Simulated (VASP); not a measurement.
OSZICAR of a VASP run for the elastic constants of SnO (litharge) by finite differences (IBRION = 6), where the ionic steps after the first are cells with displaced atoms or a small strain:

OSZICAR:
```
...
DAV:   9    -0.227311381726E+02   -0.61733E-07   -0.29692E-07  1472   0.535E-03
  11 F= -.22731138E+02 E0= -.22731138E+02  d E =-.613958E-11
       N       E                     dE             d eps       ncg     rms          rms(c)
DAV:   1    -0.227839730452E+02   -0.52835E-01   -0.22415E+00  1824   0.122E+01    0.127E+00
DAV:   2    -0.227538729679E+02    0.30100E-01   -0.11601E-01  2208   0.418E+00    0.793E-01
DAV:   3    -0.227301488474E+02    0.23724E-01   -0.40480E-02  2392   0.310E+00    0.719E-02
DAV:   4    -0.227309742434E+02   -0.82540E-03   -0.96826E-03  1816   0.986E-01    0.517E-02
DAV:   5    -0.227310422564E+02   -0.68013E-04   -0.42636E-04  2312   0.215E-01    0.122E-02
DAV:   6    -0.227311070517E+02   -0.64795E-04   -0.10881E-04  1816   0.907E-02    0.966E-03
DAV:   7    -0.227311182561E+02   -0.11204E-04   -0.86161E-06  2040   0.306E-02    0.375E-03
DAV:   8    -0.227311323839E+02   -0.14128E-04   -0.24904E-06  2112   0.130E-02    0.133E-03
DAV:   9    -0.227311351395E+02   -0.27556E-05   -0.43695E-07  1640   0.669E-03    0.989E-04
DAV:  10    -0.227311355018E+02   -0.36229E-06   -0.33393E-08  1040   0.235E-03    0.403E-04
DAV:  11    -0.227311362036E+02   -0.70181E-06   -0.23112E-08   992   0.185E-03    0.985E-05
DAV:  12    -0.227311362341E+02   -0.30560E-07   -0.70189E-09   960   0.976E-04
  12 F= -.22731136E+02 E0= -.22731136E+02  d E =-.242333E-18
       N       E                     dE             d eps       ncg     rms          rms(c)
DAV:   1    -0.228468779616E+02   -0.11574E+00   -0.34123E+00  1736   0.154E+01    0.187E+00
DAV:   2    -0.227769596361E+02    0.69918E-01   -0.21841E-01  2096   0.596E+00    0.116E+00
DAV:   3    -0.227300174707E+02    0.46942E-01   -0.89787E-02  2304   0.399E+00    0.111E-01
DAV:   4    -0.227311776253E+02   -0.11602E-02   -0.15758E-02  1840   0.130E+00    0.700E-02
DAV:   5    -0.227311313378E+02    0.46288E-04   -0.49404E-04  2240   0.237E-01    0.265E-02
DAV:   6    -0.227311360243E+02   -0.46865E-05   -0.82301E-05  1856   0.673E-02    0.120E-02
DAV:   7    -0.227311362747E+02   -0.25036E-06   -0.59836E-06  2128   0.245E-02    0.522E-03
DAV:   8    -0.227311362490E+02    0.25645E-07   -0.14767E-06  1872   0.163E-02    0.102E-03
DAV:   9    -0.227311363096E+02   -0.60608E-07   -0.29597E-07  1440   0.518E-03
  13 F= -.22731136E+02 E0= -.22731136E+02  d E =-.169749E-11
       N       E                     dE             d eps       ncg     rms          rms(c)
DAV:   1    -0.227587178058E+02   -0.27582E-01   -0.21770E+00  2000   0.121E+01    0.956E-01
DAV:   2    -0.227438391147E+02    0.14879E-01   -0.87484E-02  2144   0.368E+00    0.577E-01
DAV:   3    -0.227325102615E+02    0.11329E-01   -0.21408E-02  2376   0.205E+00    0.714E-02
DAV:   4    -0.227329437758E+02   -0.43351E-03   -0.49394E-03  1824   0.650E-01    0.414E-02
DAV:   5    -0.227329349909E+02    0.87850E-05   -0.11953E-04  2360   0.109E-01    0.235E-02
DAV:   6    -0.227329348534E+02    0.13746E-06   -0.24590E-05  2136   0.547E-02    0.570E-03
DAV:   7    -0.227329351230E+02   -0.26959E-06   -0.34910E-06  1880   0.148E-02    0.217E-03
DAV:   8    -0.227329351127E+02    0.10362E-07   -0.31499E-07  1608   0.587E-03
  14 F= -.22732935E+02 E0= -.22732935E+02  d E =-.490444E-13
       N       E                     dE             d eps       ncg     rms          rms(c)
DAV:   1    -0.227242180023E+02    0.87171E-02   -0.29930E+00  1936   0.945E+00    0.280E-01
DAV:   2    -0.227328101131E+02   -0.85921E-02   -0.87085E-02  2256   0.239E+00    0.996E-02
DAV:   3    -0.227329024347E+02   -0.92322E-04   -0.11220E-03  2248   0.535E-01    0.777E-02
DAV:   4    -0.227329273015E+02   -0.24867E-04   -0.11674E-04  2184   0.124E-01    0.389E-02
DAV:   5    -0.227329347761E+02   -0.74746E-05   -0.13665E-05  2688   0.781E-02    0.414E-03
DAV:   6    -0.227329350199E+02   -0.24380E-06   -0.38709E-06  2440   0.304E-02    0.138E-03
DAV:   7    -0.227329350574E+02   -0.37484E-07   -0.67291E-07  1816   0.791E-03
  15 F= -.22732935E+02 E0= -.22732935E+02  d E =-.129480E-13
       N       E                     dE             d eps       ncg     rms          rms(c)
DAV:   1    -0.227259597932E+02    0.69752E-02   -0.21960E+00  1048   0.895E+00    0.224E-01
DAV:   2    -0.227320851829E+02   -0.61254E-02   -0.62981E-02  1296   0.200E+00    0.766E-02
DAV:   3    -0.227320611396E+02    0.24043E-04   -0.57650E-04  1360   0.609E-01    0.556E-02
DAV:   4    -0.227320551488E+02    0.59908E-05   -0.15836E-04  1576   0.333E-01    0.203E-02
DAV:   5    -0.227320613461E+02   -0.61973E-05   -0.75262E-05   968   0.798E-02    0.478E-03
DAV:   6    -0.227320608211E+02    0.52498E-06   -0.28749E-06  1288   0.228E-02    0.257E-03
DAV:   7    -0.227320599335E+02    0.88760E-06   -0.90232E-07  1168   0.136E-02    0.123E-03
DAV:   8    -0.227320598128E+02    0.12071E-06   -0.12737E-07   528   0.537E-03    0.453E-04
DAV:   9    -0.227320597191E+02    0.93764E-07   -0.62835E-08   536   0.428E-03
  16 F= -.22732060E+02 E0= -.22732060E+02  d E =-.106208E-12
       N       E                     dE             d eps       ncg     rms          rms(c)
DAV:   1    -0.227213379912E+02    0.10722E-01   -0.44149E+00  1008   0.125E+01    0.376E-01
DAV:   2    -0.227318137623E+02   -0.10476E-01   -0.11320E-01  1336   0.296E+00    0.132E-01
DAV:   3    -0.227319371496E+02   -0.12339E-03   -0.23993E-03  1072   0.438E-01    0.950E-02
DAV:   4    -0.227319284914E+02    0.86582E-05   -0.25169E-04  1536   0.260E-01    0.310E-02
DAV:   5    -0.227319395463E+02   -0.11055E-04   -0.90033E-05  1144   0.889E-02    0.649E-03
DAV:   6    -0.227319406983E+02   -0.11520E-05   -0.79104E-06  1200   0.550E-02    0.339E-03
DAV:   7    -0.227319410582E+02   -0.35992E-06   -0.89676E-07   984   0.189E-02    0.123E-03
DAV:   8    -0.227319411149E+02   -0.56633E-07   -0.92343E-08   576   0.450E-03
  17 F= -.22731941E+02 E0= -.22731941E+02  d E =-.142570E-12
       N       E                     dE             d eps       ncg     rms          rms(c)
DAV:   1    -0.227263294036E+02    0.56117E-02   -0.23547E+00  1584   0.112E+01    0.259E-01
DAV:   2    -0.227327934618E+02   -0.64641E-02   -0.68322E-02  2328   0.219E+00    0.105E-01
DAV:   3    -0.227326774986E+02    0.11596E-03   -0.10870E-03  2144   0.454E-01    0.723E-02
DAV:   4    -0.227325951473E+02    0.82351E-04   -0.31876E-04  2736   0.324E-01    0.204E-02
DAV:   5    -0.227326073779E+02   -0.12231E-04   -0.13128E-04  1648   0.100E-01    0.915E-03
DAV:   6    -0.227326074420E+02   -0.64103E-07   -0.51390E-06  2184   0.317E-02    0.343E-03
DAV:   7    -0.227326074390E+02    0.29304E-08   -0.86300E-07  1896   0.124E-02
  18 F= -.22732607E+02 E0= -.22732607E+02  d E =-.108842E-11
       N       E                     dE             d eps       ncg     rms          rms(c)
DAV:   1    -0.227280060243E+02    0.46014E-02   -0.34649E+00  1760   0.100E+01    0.211E-01
DAV:   2    -0.227330699134E+02   -0.50639E-02   -0.58567E-02  2064   0.163E+00    0.114E-01
DAV:   3    -0.227326783128E+02    0.39160E-03   -0.11408E-03  1872   0.305E-01    0.543E-02
DAV:   4    -0.227325986845E+02    0.79628E-04   -0.50021E-04  2264   0.188E-01    0.159E-02
DAV:   5    -0.227326077885E+02   -0.91040E-05   -0.91747E-05  1672   0.732E-02    0.132E-02
DAV:   6    -0.227326081406E+02   -0.35214E-06   -0.61697E-06  2512   0.223E-02    0.665E-03
DAV:   7    -0.227326073711E+02    0.76958E-06   -0.35884E-06  1896   0.170E-02    0.136E-03
DAV:   8    -0.227326074414E+02   -0.70335E-07   -0.95998E-07  1864   0.635E-03
  19 F= -.22732607E+02 E0= -.22732607E+02  d E =-.571701E-13
       N       E                     dE             d eps       ncg     rms          rms(c)
DAV:   1    -0.227296029315E+02    0.30044E-02   -0.25198E+00  1352   0.939E+00    0.149E-01
DAV:   2    -0.227331617800E+02   -0.35588E-02   -0.40553E-02  1688   0.167E+00    0.792E-02
DAV:   3    -0.227329030767E+02    0.25870E-03   -0.68453E-04  1480   0.318E-01    0.453E-02
DAV:   4    -0.227326987920E+02    0.20428E-03   -0.30602E-04  1912   0.185E-01    0.124E-02
DAV:   5    -0.227326663601E+02    0.32432E-04   -0.92864E-05  1368   0.977E-02    0.951E-03
DAV:   6    -0.227326400063E+02    0.26354E-04   -0.10766E-05  1920   0.312E-02    0.425E-03
DAV:   7    -0.227326369097E+02    0.30966E-05   -0.36007E-06  1632   0.172E-02    0.134E-03
DAV:   8    -0.227326368080E+02    0.10164E-06   -0.88483E-07  1552   0.714E-03    0.864E-04
DAV:   9    -0.227326370299E+02   -0.22185E-06   -0.36094E-08   752   0.191E-03    0.516E-04
DAV:  10    -0.227326368620E+02    0.16785E-06   -0.43966E-08   816   0.165E-03    0.126E-04
DAV:  11    -0.227326368913E+02   -0.29235E-07   -0.93527E-09   736   0.103E-03
  20 F= -.22732637E+02 E0= -.22732637E+02  d E =-.287148E-12
       N       E                     dE             d eps       ncg     rms          rms(c)
DAV:   1    -0.227277543265E+02    0.48825E-02   -0.38671E+00  1464   0.107E+01    0.233E-01
DAV:   2    -0.227331006725E+02   -0.53463E-02   -0.62162E-02  1704   0.218E+00    0.113E-01
DAV:   3    -0.227327088320E+02    0.39184E-03   -0.13115E-03  1784   0.574E-01    0.569E-02
DAV:   4    -0.227326213267E+02    0.87505E-04   -0.63129E-04  1872   0.263E-01    0.146E-02
DAV:   5    -0.227326362042E+02   -0.14877E-04   -0.13456E-04  1392   0.123E-01    0.131E-02
DAV:   6    -0.227326377140E+02   -0.15098E-05   -0.93088E-06  1896   0.269E-02    0.647E-03
DAV:   7    -0.227326369318E+02    0.78223E-06   -0.34967E-06  1416   0.303E-02    0.160E-03
DAV:   8    -0.227326369863E+02   -0.54451E-07   -0.11090E-06  1536   0.101E-02    0.880E-04
DAV:   9    -0.227326369713E+02    0.14994E-07   -0.10243E-07   760   0.479E-03
  21 F= -.22732637E+02 E0= -.22732637E+02  d E =-.149574E-12
```

Question: Which electronic solver shows in the log?

Answer: It is blocked Davidson (ALGO = Normal, or the opening steps of other solvers). The INCAR had ALGO = Normal.

Question: Can the final energy be trusted as converged?

Answer: Self-consistency was reached, but the last energy is that of a slightly distorted cell, not of the relaxed crystal. It stopped with EDIFF = 1E-7, NELM = 100 (PBE GGA, plane waves, VASP's PBE PAW potentials (set 64)). Without a dispersion term in the relaxation, distances and binding between the weakly bound layers, chains or molecules are unreliable, and so is what depends on them.

The compound is SnO in the litharge structure. It was relaxed first, which changed the volume by +8 %.
